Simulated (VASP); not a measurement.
Calculation: PBE GGA, VASP's PBE PAW potentials (set 64) (plane waves; VASP 6.6.1).

The input files of a VASP run:

### POSCAR
```
CeO2
1
    0.0000000000     2.7591000000     2.7591000000
    2.7591000000     0.0000000000     2.7591000000
    2.7591000000     2.7591000000     0.0000000000
Ce O
1 2
Direct
  0.0000000000   0.0000000000   0.0000000000
  0.2500000000   0.2500000000   0.2500000000
  0.7500000000   0.7500000000   0.7500000000
```

INCAR:
```
# general
SYSTEM =CeO2
PREC   =Accurate
ENCUT  =520
LREAL  =F
LASPH  =T

# electronic loop
EDIFF  =1E-6
NELM   =100
ALGO   =Fast
LMAXMIX=6

# smearing
ISMEAR =0
SIGMA  =0.05

# functional
GGA    =PE

# ions
ISIF   =2

# output
LWAVE  =F
LCHARG =F
```

KPOINTS:
```
Automatic mesh
0
Gamma
6 6 6
0 0 0
```

POTCAR, in this order: Ce O (PBE.64 set). Program: vasp_std.

Output

**OSZICAR**
```
...
RMM:  12    -0.233550762149E+02    0.13555E+00   -0.25611E-01   838   0.404E+00    0.155E+00
RMM:  13    -0.233246797011E+02    0.30397E-01   -0.90172E-02   832   0.215E+00    0.158E+00
RMM:  14    -0.232963434600E+02    0.28336E-01   -0.26539E-01   865   0.374E+00    0.101E+00
RMM:  15    -0.233290481795E+02   -0.32705E-01   -0.27052E-01   876   0.372E+00    0.956E-01
RMM:  16    -0.233118545893E+02    0.17194E-01   -0.85889E-03   834   0.187E+00    0.641E-01
RMM:  17    -0.233067603675E+02    0.50942E-02   -0.47264E-02   873   0.148E+00    0.322E-01
RMM:  18    -0.233123178744E+02   -0.55575E-02   -0.12189E-02   839   0.109E+00    0.511E-01
RMM:  19    -0.233130512330E+02   -0.73336E-03   -0.20436E-02   907   0.602E-01    0.487E-01
RMM:  20    -0.233074863964E+02    0.55648E-02   -0.23743E-02   866   0.138E+00    0.371E-01
RMM:  21    -0.233075951698E+02   -0.10877E-03   -0.73399E-03   905   0.552E-01    0.320E-01
RMM:  22    -0.233086815750E+02   -0.10864E-02   -0.10916E-02   913   0.404E-01    0.307E-01
RMM:  23    -0.233085123479E+02    0.16923E-03    0.12717E-03   909   0.342E-01    0.304E-01
RMM:  24    -0.233092975504E+02   -0.78520E-03   -0.11182E-02   894   0.362E-01    0.239E-01
RMM:  25    -0.233077512087E+02    0.15463E-02   -0.34952E-04   964   0.833E-01    0.104E-01
RMM:  26    -0.233088475729E+02   -0.10964E-02   -0.12624E-02   891   0.328E-01    0.645E-02
RMM:  27    -0.233076079820E+02    0.12396E-02    0.11826E-02   879   0.322E-01    0.561E-02
RMM:  28    -0.233085697979E+02   -0.96182E-03   -0.10694E-02   868   0.312E-01    0.475E-02
RMM:  29    -0.233082889197E+02    0.28088E-03    0.21268E-03   861   0.259E-01    0.209E-02
RMM:  30    -0.233088316243E+02   -0.54270E-03   -0.61589E-03   816   0.223E-01    0.190E-02
RMM:  31    -0.233085406667E+02    0.29096E-03    0.23964E-03   828   0.226E-01    0.133E-02
RMM:  32    -0.233090397728E+02   -0.49911E-03   -0.56477E-03   766   0.203E-01    0.128E-02
RMM:  33    -0.233087558965E+02    0.28388E-03    0.24145E-03   712   0.197E-01    0.152E-02
RMM:  34    -0.233092478751E+02   -0.49198E-03   -0.54889E-03   689   0.184E-01    0.170E-02
RMM:  35    -0.233089439458E+02    0.30393E-03    0.26873E-03   727   0.187E-01    0.924E-03
RMM:  36    -0.233094164570E+02   -0.47251E-03   -0.52239E-03   652   0.175E-01    0.119E-02
RMM:  37    -0.233091795879E+02    0.23687E-03    0.20518E-03   641   0.173E-01    0.652E-03
RMM:  38    -0.233096231289E+02   -0.44354E-03   -0.48628E-03   626   0.161E-01    0.120E-02
RMM:  39    -0.233094057047E+02    0.21742E-03    0.19034E-03   616   0.161E-01    0.954E-03
RMM:  40    -0.233098468857E+02   -0.44118E-03   -0.47808E-03   611   0.151E-01    0.143E-02
RMM:  41    -0.233096415022E+02    0.20538E-03    0.18260E-03   601   0.152E-01    0.137E-02
RMM:  42    -0.233100777248E+02   -0.43622E-03   -0.46772E-03   588   0.143E-01    0.181E-02
RMM:  43    -0.233098998799E+02    0.17784E-03    0.15875E-03   591   0.145E-01    0.186E-02
RMM:  44    -0.233103296138E+02   -0.42973E-03   -0.45639E-03   579   0.136E-01    0.226E-02
RMM:  45    -0.233101734482E+02    0.15617E-03    0.14049E-03   564   0.137E-01    0.239E-02
RMM:  46    -0.233105954986E+02   -0.42205E-03   -0.44453E-03   568   0.130E-01    0.276E-02
RMM:  47    -0.233104652601E+02    0.13024E-03    0.11743E-03   561   0.131E-01    0.295E-02
RMM:  48    -0.233108785274E+02   -0.41327E-03   -0.43198E-03   550   0.124E-01    0.327E-02
RMM:  49    -0.233107709856E+02    0.10754E-03    0.97273E-04   542   0.126E-01    0.350E-02
RMM:  50    -0.233111749343E+02   -0.40395E-03   -0.41937E-03   541   0.120E-01    0.380E-02
RMM:  51    -0.233110911264E+02    0.83808E-04    0.75812E-04   535   0.121E-01    0.407E-02
RMM:  52    -0.233114861575E+02   -0.39503E-03   -0.40756E-03   530   0.115E-01    0.433E-02
RMM:  53    -0.233114218946E+02    0.64263E-04    0.58181E-04   512   0.116E-01    0.459E-02
RMM:  54    -0.233118098284E+02   -0.38793E-03   -0.39786E-03   503   0.111E-01    0.487E-02
RMM:  55    -0.233117643112E+02    0.45517E-04    0.41201E-04   495   0.112E-01    0.513E-02
RMM:  56    -0.233121396541E+02   -0.37534E-03   -0.38319E-03   518   0.107E-01    0.545E-02
RMM:  57    -0.233121167647E+02    0.22889E-04    0.20080E-04   503   0.109E-01    0.573E-02
RMM:  58    -0.233124861721E+02   -0.36941E-03   -0.37510E-03   491   0.104E-01    0.600E-02
RMM:  59    -0.233124794603E+02    0.67118E-05    0.53616E-05   485   0.105E-01    0.629E-02
RMM:  60    -0.233128428835E+02   -0.36342E-03   -0.36741E-03   483   0.100E-01    0.655E-02
RMM:  61    -0.233128538259E+02   -0.10942E-04   -0.10691E-04   504   0.103E-01    0.689E-02
RMM:  62    -0.233132140498E+02   -0.36022E-03   -0.36257E-03   484   0.975E-02    0.716E-02
RMM:  63    -0.233132385740E+02   -0.24524E-04   -0.23374E-04   484   0.989E-02    0.747E-02
RMM:  64    -0.233135925840E+02   -0.35401E-03   -0.35498E-03   470   0.946E-02    0.775E-02
RMM:  65    -0.233136354439E+02   -0.42860E-04   -0.40551E-04   464   0.961E-02    0.806E-02
RMM:  66    -0.233140176598E+02   -0.38222E-03   -0.37967E-03   511   0.959E-02    0.861E-02
RMM:  67    -0.233140521689E+02   -0.34509E-04   -0.31166E-04   503   0.967E-02    0.882E-02
RMM:  68    -0.233144194456E+02   -0.36728E-03   -0.36531E-03   501   0.903E-02    0.924E-02
RMM:  69    -0.233144821044E+02   -0.62659E-04   -0.58085E-04   495   0.927E-02    0.949E-02
RMM:  70    -0.233148354773E+02   -0.35337E-03   -0.35036E-03   490   0.874E-02    0.985E-02
RMM:  71    -0.233149265581E+02   -0.91081E-04   -0.84810E-04   498   0.909E-02    0.103E-01
RMM:  72    -0.233152827956E+02   -0.35624E-03   -0.35112E-03   494   0.870E-02    0.106E-01
RMM:  73    -0.233153801786E+02   -0.97383E-04   -0.93754E-04   494   0.914E-02    0.107E-01
RMM:  74    -0.233156986320E+02   -0.31845E-03   -0.31642E-03   497   0.877E-02    0.108E-01
RMM:  75    -0.233158493592E+02   -0.15073E-03   -0.14301E-03   490   0.887E-02    0.113E-01
RMM:  76    -0.233161673015E+02   -0.31794E-03   -0.31294E-03   488   0.839E-02    0.115E-01
RMM:  77    -0.233163362738E+02   -0.16897E-03   -0.16129E-03   482   0.848E-02    0.119E-01
RMM:  78    -0.233166662725E+02   -0.33000E-03   -0.32272E-03   446   0.811E-02    0.122E-01
RMM:  79    -0.233168479158E+02   -0.18164E-03   -0.17382E-03   467   0.829E-02    0.125E-01
RMM:  80    -0.233171872856E+02   -0.33937E-03   -0.33125E-03   463   0.799E-02    0.129E-01
RMM:  81    -0.233173828594E+02   -0.19557E-03   -0.18926E-03   491   0.869E-02    0.129E-01
RMM:  82    -0.233177281910E+02   -0.34533E-03   -0.33629E-03   477   0.823E-02    0.135E-01
RMM:  83    -0.233179530771E+02   -0.22489E-03   -0.21440E-03   456   0.802E-02    0.138E-01
RMM:  84    -0.233183111025E+02   -0.35803E-03   -0.34811E-03   425   0.785E-02    0.142E-01
RMM:  85    -0.233185543418E+02   -0.24324E-03   -0.23276E-03   470   0.795E-02    0.145E-01
RMM:  86    -0.233189095758E+02   -0.35523E-03   -0.34739E-03   485   0.826E-02    0.147E-01
RMM:  87    -0.233191875501E+02   -0.27797E-03   -0.26650E-03   475   0.821E-02    0.152E-01
RMM:  88    -0.233195655427E+02   -0.37799E-03   -0.36615E-03   473   0.783E-02    0.155E-01
RMM:  89    -0.233198663940E+02   -0.30085E-03   -0.28787E-03   460   0.787E-02    0.160E-01
RMM:  90    -0.233202655383E+02   -0.39914E-03   -0.38651E-03   438   0.767E-02    0.164E-01
RMM:  91    -0.233205856959E+02   -0.32016E-03   -0.30991E-03   481   0.860E-02    0.165E-01
RMM:  92    -0.233209987437E+02   -0.41305E-03   -0.39991E-03   470   0.820E-02    0.172E-01
RMM:  93    -0.233213591422E+02   -0.36040E-03   -0.34668E-03   473   0.814E-02    0.176E-01
RMM:  94    -0.233217986453E+02   -0.43950E-03   -0.42441E-03   465   0.809E-02    0.183E-01
RMM:  95    -0.233221921375E+02   -0.39349E-03   -0.37758E-03   443   0.767E-02    0.188E-01
RMM:  96    -0.233226516504E+02   -0.45951E-03   -0.44557E-03   473   0.824E-02    0.190E-01
RMM:  97    -0.233230858849E+02   -0.43423E-03   -0.41731E-03   462   0.800E-02    0.197E-01
RMM:  98    -0.233235843630E+02   -0.49848E-03   -0.48134E-03   419   0.769E-02    0.202E-01
RMM:  99    -0.233240545956E+02   -0.47023E-03   -0.45221E-03   415   0.767E-02    0.209E-01
RMM: 100    -0.233245930961E+02   -0.53850E-03   -0.52021E-03   380   0.757E-02
   1 F= -.23324593E+02 E0= -.23318877E+02  d E =-.114317E-01
```

OUTCAR:
```
------------------------ aborting loop EDIFF was not reached (unconverged)  ----------------------------
  FORCE on cell =-STRESS in cart. coord.  units (eV):
  Direction    XX          YY          ZZ          XY          YZ          ZX
  --------------------------------------------------------------------------------------
  Total        3.0910437      3.0910437      3.0910437      0.0000000      0.0000000     -0.0000000
  in kB      117.8917472    117.8917472    117.8917472      0.0000000      0.0000000     -0.0000000
  external PRESSURE =     117.8917472 kB  Pullay stress =       0.0000000 kB
  volume of cell :       42.01
      direct lattice vectors                 reciprocal lattice vectors
     0.000000000  2.759100000  2.759100000    -0.181218513  0.181218513  0.181218513
     2.759100000  0.000000000  2.759100000     0.181218513 -0.181218513  0.181218513
     2.759100000  2.759100000  0.000000000     0.181218513  0.181218513 -0.181218513
 POSITION                                       TOTAL-FORCE (eV/Angst)
 -----------------------------------------------------------------------------------
      0.00000      0.00000      0.00000        -0.000000      0.000000     -0.000000
      1.37955      1.37955      1.37955        -0.000000      0.000000     -0.000000
      4.13865      4.13865      4.13865         0.000000     -0.000000      0.000000
 -----------------------------------------------------------------------------------
    total drift:                                0.000000     -0.000000      0.000000
  FREE ENERGIE OF THE ION-ELECTRON SYSTEM (eV)
  ---------------------------------------------------
  free  energy   TOTEN  =       -23.3245930961 eV

  energy  without entropy=      -23.3131614012  energy(sigma->0) =      -23.31887725
```
(Selected blocks of OUTCAR.)

**stdout**
```
...
RMM:  82    -0.233177281910E+02   -0.34533E-03   -0.33629E-03   477   0.823E-02    0.135E-01
RMM:  83    -0.233179530771E+02   -0.22489E-03   -0.21440E-03   456   0.802E-02    0.138E-01
RMM:  84    -0.233183111025E+02   -0.35803E-03   -0.34811E-03   425   0.785E-02    0.142E-01
RMM:  85    -0.233185543418E+02   -0.24324E-03   -0.23276E-03   470   0.795E-02    0.145E-01
RMM:  86    -0.233189095758E+02   -0.35523E-03   -0.34739E-03   485   0.826E-02    0.147E-01
RMM:  87    -0.233191875501E+02   -0.27797E-03   -0.26650E-03   475   0.821E-02    0.152E-01
WARNING in EDDRMM: call to ZHEGV failed, returncode =   6  3     10
RMM:  88    -0.233195655427E+02   -0.37799E-03   -0.36615E-03   473   0.783E-02    0.155E-01
RMM:  89    -0.233198663940E+02   -0.30085E-03   -0.28787E-03   460   0.787E-02    0.160E-01
RMM:  90    -0.233202655383E+02   -0.39914E-03   -0.38651E-03   438   0.767E-02    0.164E-01
RMM:  91    -0.233205856959E+02   -0.32016E-03   -0.30991E-03   481   0.860E-02    0.165E-01
RMM:  92    -0.233209987437E+02   -0.41305E-03   -0.39991E-03   470   0.820E-02    0.172E-01
RMM:  93    -0.233213591422E+02   -0.36040E-03   -0.34668E-03   473   0.814E-02    0.176E-01
RMM:  94    -0.233217986453E+02   -0.43950E-03   -0.42441E-03   465   0.809E-02    0.183E-01
RMM:  95    -0.233221921375E+02   -0.39349E-03   -0.37758E-03   443   0.767E-02    0.188E-01
RMM:  96    -0.233226516504E+02   -0.45951E-03   -0.44557E-03   473   0.824E-02    0.190E-01
RMM:  97    -0.233230858849E+02   -0.43423E-03   -0.41731E-03   462   0.800E-02    0.197E-01
RMM:  98    -0.233235843630E+02   -0.49848E-03   -0.48134E-03   419   0.769E-02    0.202E-01
RMM:  99    -0.233240545956E+02   -0.47023E-03   -0.45221E-03   415   0.767E-02    0.209E-01
RMM: 100    -0.233245930961E+02   -0.53850E-03   -0.52021E-03   380   0.757E-02

 -----------------------------------------------------------------------------
|                                                                             |
|           W    W    AA    RRRRR   N    N  II  N    N   GGGG   !!!           |
|           W    W   A  A   R    R  NN   N  II  NN   N  G    G  !!!           |
|           W    W  A    A  R    R  N N  N  II  N N  N  G       !!!           |
|           W WW W  AAAAAA  RRRRR   N  N N  II  N  N N  G  GGG   !            |
|           WW  WW  A    A  R   R   N   NN  II  N   NN  G    G                |
|           W    W  A    A  R    R  N    N  II  N    N   GGGG   !!!           |
|                                                                             |
|     The electronic self-consistency was not achieved in the given           |
|     number of steps (NELM). The forces and other quantities evaluated       |
|     might not be reliable so examine the results carefully. If you find     |
|     spurious results, we suggest increasing NELM, if you were close to      |
|     convergence or switching to a different ALGO or adjusting the           |
|     density mixing parameters otherwise.                                    |
|                                                                             |
 -----------------------------------------------------------------------------

   1 F= -.23324593E+02 E0= -.23318877E+02  d E =-.114317E-01
```

Convergence was not reached. The run stalled in a false metallic state: at some k-points an O 2p band is missing from the computed bands, and its electrons sit in Ce 4f bands instead. CeO2 is an insulator with an empty 4f shell, so the energy, stress and pressure above are artefacts of the failed electronic loop and not properties of the compound.

The compound is CeO2 in the fluorite structure. The cell was not relaxed at this level. The k-mesh is coarse (spacing up to 0.33 per Å, 2π included), but that is not what spoils the numbers here. The run is one of a series of settings (ALGO = Fast against the base run), some of them coarse on purpose. The run is not spin-polarised, so no magnetic state was tried.
